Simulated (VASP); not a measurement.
Given:

```
HfSrO3
1.0
    4.13806     0.00000     0.00000
    0.00000     4.13806     0.00000
    0.00000     0.00000     4.13806
Sr Hf O
1 1 3
Cartesian
  2.06903   2.06903   2.06903
  0.00000   0.00000   0.00000
  0.00000   2.06903   0.00000
  2.06903   0.00000   0.00000
  0.00000   0.00000   2.06903
```

Method: PBE GGA with spin-orbit coupling, VASP's PBE PAW potentials (set 64) (plane waves; VASP). Settings: 500 eV cut-off, 4×4×4 Γ-centred mesh, Gaussian smearing of 0.050 eV, potentials Sr_sv Hf_pv O.

Q: Predict the energy per atom (σ→0), band gap (on the k-mesh) with the smallest direct gap where there is one.

A: 
- band gap (on the k-mesh) = 3.63 eV
- smallest direct gap (on the k-mesh) = 3.86 eV
- energy per atom (σ→0) = -8793 meV/atom

The structure comes from a computed database's SrHfO3 entry (Pm-3m); how it stands against other phases isn't given here. It was relaxed first.
